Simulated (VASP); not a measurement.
## TiSe (relaxed from the zinc blende structure, space group F-43m): computed properties

Method: PBE GGA, VASP's PBE PAW potentials (set 64) (plane waves; VASP).

* **space group**: F-43m (216)
* **cell**: a = b = c = 5.750 Å, α = β = γ = 90.00°
* **volume per atom**: 23.76 Å³/atom
* **band gap (over mesh and band path)**: none (metal, semimetal or under 0.01 eV)
* **density**: 4.43 g/cm³

Space group F-43m (No. 216); a = b = c = 5.750 Å, α = β = γ = 90.00°

| atom | site | symmetry | x | y | z |
|---|---|---|---|---|---|
| Ti | 4a | -43m | 0.0000 | 0.0000 | 0.0000 |
| Se | 4d | -43m | 0.7500 | 0.7500 | 0.7500 |
(The calculation used a cell of 2 atoms; values per cell refer to that cell.)

The structure was generated: TiSe was put into the zinc blende type (F-43m), which need not be its known phase. It was relaxed first, which changed the volume by -30 %. Symmetry was kept, so distortions that lower it aren't found. No magnetic moments were set: the cell and the missing gap are for the non-magnetic state, and a magnetic state, which Ti's d electrons could favour here, may differ in both.
